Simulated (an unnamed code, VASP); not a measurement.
MoWSeS3 (an interface model) in VASP and in the unnamed code

```
CELL_PARAMETERS angstrom
3.14962 0.00000 0.00000
-1.57481 2.72765 0.00000
0.00000 0.00000 24.54000
ATOMIC_POSITIONS crystal
S 0.66667 0.33333 0.30562
S 0.66667 0.33333 0.43358
S 0.00000 0.00000 0.69438
W 0.33333 0.66667 0.36960
Se 0.00000 0.00000 0.56398
Mo 0.33333 0.66667 0.63203
```

Alike in both runs: task relaxation of the atoms; functional PBEsol; dispersion D3(BJ); k mesh 12 × 12 × 1; occupations gaussian, width 0.04 eV; no spin polarisation.

|  | VASP | unnamed code |
| --- | --- | --- |
| version | VASP 6.6.1 | unnamed code |
| potentials or method | VASP PAW PBE potentials, release 64 (S, W_sv, Se, Mo_sv) | scalar-relativistic, plane waves, PAW |
| plane-wave cutoff (eV) | 520 | 420 |
| valence electrons in the cell | 52 | 62 |

```csv
,VASP,unnamed code,unnamed code less VASP
"gap on the k mesh at the Fermi level, each at its own relaxed structure (eV)",1.32,1.31,-0.011
energy change over the relaxation (meV/atom),-7,-7,+0.2
```

The two sets of potentials don't hold the same shells in valence. The unnamed code warned: «structure_snapped_to_symmetry».

Caveats: spin-orbit coupling is left out, which moves the levels of the heavy elements. As with any semilocal functional, this PBEsol gap is likely too small.

Run times:

|  | VASP | unnamed code |
| --- | --- | --- |
| wall time | not given | 30 s |
| run on | 1 core | 2 threads |
| processor | Intel Xeon 6975P-C (Granite Rapids) | AMD EPYC 9R45 (Zen 5) |
| launch command | `mpirun -np 1 vasp_std > vasp.out` | `dft run input.yaml --threads 2 --pin off --max-ram 5120MiB --backend cpu --events-out ev --progress --plain --runs-dir out` |

Each time is that of a single run on a shared host, so it is rough. The unnamed code's time covers its whole relaxation, of 6 steps. The unnamed code was a development build.
